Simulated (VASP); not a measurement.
VASP 6.6.1 run: SrO

INCAR

```
LASPH = .TRUE.
PREC = Accurate
LREAL = .FALSE.
ENCUT = 520
LWAVE = .FALSE.
NELM = 71
NBANDS = 15
GGA = PE
ISIF = 2
LCHARG = .FALSE.
ISMEAR = 1
EDIFF = 1E-7
NSW = 0
SIGMA = 0.6
IBRION = -1
```

KPOINTS

```
KPOINTS created by Atomic Simulation Environment
0
Gamma
8 8 8
0 0 0
```

POSCAR

```
Sr O
 1.0000000000000000
     0.0000000000000000    2.5282944794000000    2.5282944794000000
     2.5282944794000000    0.0000000000000000    2.5282944794000000
     2.5282944794000000    2.5282944794000000    0.0000000000000000
 Sr  O
   1   1
Cartesian
  0.0000000000000000  0.0000000000000000  0.0000000000000000
  2.5282944793999995  2.5282944793999995  2.5282944793999995
```

The recommended PBE PAW datasets give the neutral cell 16 valence electrons.

Command

```
mpirun -np 1 vasp_std
```

**Question.** How does this run end, and what does it give?

**Answer.** It converged. Results: gap between bands v and c on the k mesh 3.24 eV; least direct gap on the k mesh 3.29 eV; pressure 8.8 GPa. Band v is the last that the valence electrons fill when counted band by band, and c is the next.

OSZICAR

```
N       E                     dE             d eps       ncg     rms          rms(c)
DAV:   1     0.651310035858E+02    0.65131E+02   -0.83383E+03   870   0.104E+03
DAV:   2    -0.113788852185E+02   -0.76510E+02   -0.69649E+02  1201   0.219E+02
DAV:   3    -0.140782653945E+02   -0.26994E+01   -0.26704E+01  1103   0.372E+01
DAV:   4    -0.141445834142E+02   -0.66318E-01   -0.66316E-01  1074   0.563E+00
DAV:   5    -0.141465648130E+02   -0.19814E-02   -0.19814E-02  1120   0.808E-01    0.180E+01
DAV:   6    -0.120718041045E+02    0.20748E+01   -0.64430E+00   891   0.199E+01    0.215E+01
DAV:   7    -0.119465985995E+02    0.12521E+00   -0.26294E-01  1045   0.469E+00    0.125E+01
DAV:   8    -0.119357689268E+02    0.10830E-01   -0.11137E-01  1143   0.329E+00    0.644E-01
DAV:   9    -0.119374216865E+02   -0.16528E-02   -0.50556E-03  1083   0.464E-01    0.230E-01
DAV:  10    -0.119379078739E+02   -0.48619E-03   -0.47018E-04   926   0.196E-01    0.680E-02
DAV:  11    -0.119380181645E+02   -0.11029E-03   -0.10425E-04   961   0.765E-02    0.265E-02
DAV:  12    -0.119380337673E+02   -0.15603E-04   -0.24035E-05   933   0.365E-02    0.155E-02
DAV:  13    -0.119380340321E+02   -0.26481E-06   -0.97693E-07   975   0.863E-03    0.321E-03
DAV:  14    -0.119380338380E+02    0.19407E-06   -0.65482E-08   963   0.204E-03    0.236E-03
DAV:  15    -0.119380338439E+02   -0.58442E-08   -0.10712E-08   491   0.820E-04
   1 F= -.11938034E+02 E0= -.11964180E+02  d E =0.784377E-01
```

These settings aren't sound, so the numbers aren't properties of the crystal.

The fault: smearing far too wide.

On sound settings PBE gives a gap of 3.23 eV on its mesh and a pressure of 9.0 GPa for the intended cell. This run's energy (σ→0) differs from it by 7 meV an atom.

Timing: the VASP run behind this (2 atoms in its input) took 14 s on one MPI rank of Intel Xeon Platinum 8488C. The host was shared with other jobs, which can slow a run.
